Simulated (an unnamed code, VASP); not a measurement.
# Cross-check of B2O3 (glassy B2O3) between VASP and the unnamed code, part 2 of 2

Wanted: the spread between two codes on one cell, functional and k mesh. Of the first pair: The structure shown is the start of the unnamed-code relaxation below; VASP solves that cell, so the two are compared at the walk's first step.

VASP 6.6.1 and the unnamed code.

So far. Step 3 (VASP: single point, PBE, start cell, pair 1): The run ends at a pressure of -9.94 GPa, with forces up to 4.1 eV/Å.

## (4) Differences

Known differences besides the potentials themselves: fixed occupations in the unnamed code, narrow Gaussian smearing in VASP; the cutoff is 420 eV in the unnamed code and 520 eV in VASP (PREC = Accurate, projectors in real space). Total energies have different zeros and are not compared.

Forces on 8 of the 150 atoms, those with the largest forces and the largest differences (eV/Å; atoms numbered as in POSCAR):

| atom | unnamed code x, y, z | VASP x, y, z |
| --- | --- | --- |
| B9 | 2.743, 0.895, -0.932 | 2.726, 0.871, -0.926 |
| B29 | -2.521, -2.040, -2.612 | -2.483, -2.014, -2.531 |
| B33 | -2.308, -2.242, 0.011 | -2.307, -2.204, 0.044 |
| B34 | -2.573, -0.736, -1.208 | -2.549, -0.718, -1.180 |
| B45 | 2.269, 1.341, -1.111 | 2.244, 1.297, -1.077 |
| B46 | -1.445, -1.877, 0.579 | -1.404, -1.835, 0.524 |
| B51 | -2.501, 2.112, -0.565 | -2.458, 2.040, -0.558 |
| B57 | -2.951, 0.041, -1.278 | -2.916, 0.039, -1.261 |

The forces differ by 20 meV/Å r.m.s., which is 2.2 % of the r.m.s. force of 0.871 eV/Å (both taken over all components).

## (5) the unnamed code: relaxation, PBE

This run makes the geometry at which the two programs are then compared. The cell compared in this pair holds 1725.58 Å³, against 1735.56 Å³ for the pair before.

The structure compared here is the end of the unnamed-code relaxation.

This is the run of step 2 again, met here at its other cell.

## (6) VASP: single point, PBE, relaxed cell, pair 2

The same cell, functional and mesh now go to VASP, with its own data sets.

Contents of INCAR:

```
SYSTEM = B2O3
PREC = Accurate
ENCUT = 600
EDIFF = 1E-06
NELM = 120
ISMEAR = 0
SIGMA = 0.01
LREAL = Auto
ALGO = Normal
GGA = PE
NBANDS = 465
LORBIT = 11
LWAVE = .FALSE.
LCHARG = .FALSE.
ISIF = 2
LASPH = .TRUE.
GGA_COMPAT = .FALSE.
EFERMI = MIDGAP
```

Contents of POSCAR:

```
B2O3
1.0
   11.3735850000      0.0613420000     -0.1555760000
    0.0613420000     12.1699070000     -0.0678680000
   -0.1555760000     -0.0678680000     12.4695310000
B O
60 90
Direct
    0.3648200000      0.3278600000      0.6310800000
    0.3865600000      0.7019100000      0.9521600000
    0.5129400000      0.9379200000      0.5586200000
    0.4541200000      0.9856400000      0.9979200000
    0.2750700000      0.6456200000      0.6139900000
    0.2826100000      0.8846300000      0.9082600000
    0.9549700000      0.5245900000      0.9948000000
    0.8999400000      0.5954900000      0.5090900000
    0.2519100000      0.6598700000      0.3428500000
    0.8986400000      0.9965500000      0.1741300000
    0.9879500000      0.9566600000      0.6761400000
    0.9606300000      0.1375800000      0.7789700000
    0.6291300000      0.0942100000      0.9263300000
    0.7141100000      0.4265900000      0.3439700000
    0.7378500000      0.5718200000      0.0250500000
    0.6796700000      0.7431000000      0.4716300000
    0.0840600000      0.5032400000      0.1622800000
    0.7201200000      0.7703900000      0.0807900000
    0.9078600000      0.3292200000      0.2796300000
    0.7626800000      0.4392300000      0.5360100000
    0.7075700000      0.0983500000      0.1182100000
    0.7737500000      0.7497500000      0.2731200000
    0.1599600000      0.1556800000      0.1047900000
    0.4618700000      0.3426600000      0.9657100000
    0.5425100000      0.1490700000      0.2535700000
    0.9729200000      0.7733600000      0.8747700000
    0.7438900000      0.2363300000      0.5963800000
    0.5984100000      0.1449600000      0.7328500000
    0.4313500000      0.8795600000      0.1648100000
    0.3703200000      0.2627300000      0.3169900000
[... 114 atom lines left out ...]
    0.2311000000      0.0737600000      0.1460200000
    0.0194800000      0.5504200000      0.2411700000
    0.1366800000      0.2259100000      0.4544400000
    0.7372700000      0.8103100000      0.1836500000
    0.5980400000      0.9604000000      0.4853300000
    0.3261800000      0.1816900000      0.3785600000
```

Contents of KPOINTS:

```
Automatic mesh
0
Gamma
1 1 1
0 0 0
```

The projector-augmented-wave data sets are B and O (PBE family, release 64).

Command:

```bash
$ export OMP_NUM_THREADS=3
$ mpirun -np 1 vasp_gam
```

Numbers of over 12 decimals in the logs are rounded to 6 here.

Log:

```text
[... set-up lines as in an earlier step ...]
 entering main loop
       N       E                     dE             d eps       ncg     rms          rms(c)
DAV:   1     0.727642110468E+04    0.72764E+04   -0.47111E+05   938   0.172E+03
DAV:   2    -0.667354397960E+03   -0.79438E+04   -0.76074E+04  1131   0.416E+02
DAV:   3    -0.129966417173E+04   -0.63231E+03   -0.62625E+03  1068   0.122E+02
DAV:   4    -0.131211436306E+04   -0.12450E+02   -0.12401E+02  1068   0.184E+01
[...]
DAV:  16    -0.119852369299E+04    0.46982E-05   -0.81644E-05  1068   0.219E-02    0.109E-02
DAV:  17    -0.119852369032E+04    0.26666E-05   -0.84645E-06  1068   0.109E-02    0.431E-03
DAV:  18    -0.119852369015E+04    0.17136E-06   -0.37377E-06   948   0.601E-03
   1 F= -.11985237E+04 E0= -.11985237E+04  d E =0.000000E+00
```

From OUTCAR (step 6):

```text
  FREE ENERGIE OF THE ION-ELECTRON SYSTEM (eV)
  ---------------------------------------------------
  free  energy   TOTEN  =     -1198.5236901490 eV

  energy  without entropy=    -1198.5236901490  energy(sigma->0) =    -1198.52369015
```

The run ends at a pressure of -0.14 GPa, with forces up to 0.10 eV/Å.

## (7) Differences

What differs besides the data sets and the points named for the pairs above, as far as they apply: the cutoff is 420 eV in the unnamed code and 600 eV in VASP (PREC = Accurate, projectors in real space). Total energies have different zeros and are not compared.

Compared:

| quantity | unnamed code | VASP | difference |
| --- | --- | --- | --- |
| pressure (GPa) | 0.01 | -0.14 | +0.15 |
| gap on the k mesh (eV) | 5.632 | 5.600 | +0.032 |

Forces on 7 of the 150 atoms, those with the largest forces and the largest differences (eV/Å; atoms numbered as in POSCAR):

| atom | unnamed code x, y, z | VASP x, y, z |
| --- | --- | --- |
| B6 | 0.000, -0.002, 0.000 | -0.073, -0.019, 0.008 |
| B11 | -0.003, -0.002, -0.003 | -0.049, -0.045, -0.053 |
| B20 | 0.003, 0.001, 0.003 | -0.021, -0.003, 0.093 |
| B36 | -0.004, 0.003, -0.001 | -0.008, 0.077, -0.041 |
| B41 | -0.003, 0.002, -0.001 | 0.016, 0.081, 0.058 |
| B51 | 0.004, 0.001, -0.002 | 0.036, -0.065, 0.021 |
| B53 | 0.004, 0.001, -0.005 | 0.029, 0.062, -0.066 |

The forces differ by 23 meV/Å r.m.s., where the r.m.s. force is 0.003 eV/Å in the unnamed code and 0.023 eV/Å in VASP: the atoms lie near their places of rest in the unnamed code, so a percentage would say little (all taken over all components). A gap on the mesh is an upper bound, since the band edges may lie between its points.

## (8) Summary of results

| Item | Value |
| --- | --- |
| r.m.s. force difference (single point, PBE, start cell, pair 1) | 2.2 % of the r.m.s. force |
| r.m.s. force difference (single point, PBE, relaxed cell, pair 2) | 23 meV/Å |

**Reading.** The r.m.s. force difference is 23 meV/Å (single point, PBE, relaxed cell, pair 2), beyond the 12 meV/Å picked in this series as the mark of a large difference. What causes the difference of the single point, PBE, relaxed cell, pair 2 pair stays open here. How closely two codes agree says nothing of how well the functional describes the real material.

[Lines on the potential files, build, host, timing and source positions are cut from VASP's logs without a mark.]

[Logs are printed without paths, hosts, clocks, repeated set-up lines and the standing remarks that a program may print on its own settings, such as how far it seeks lower states.]

[Hosts, paths, dates, database ids (printed as entryN), source tags and the programs' standing remarks are cut or masked in the printed files.]

[VASP runs that did not converge can be left out without a line of their own.]
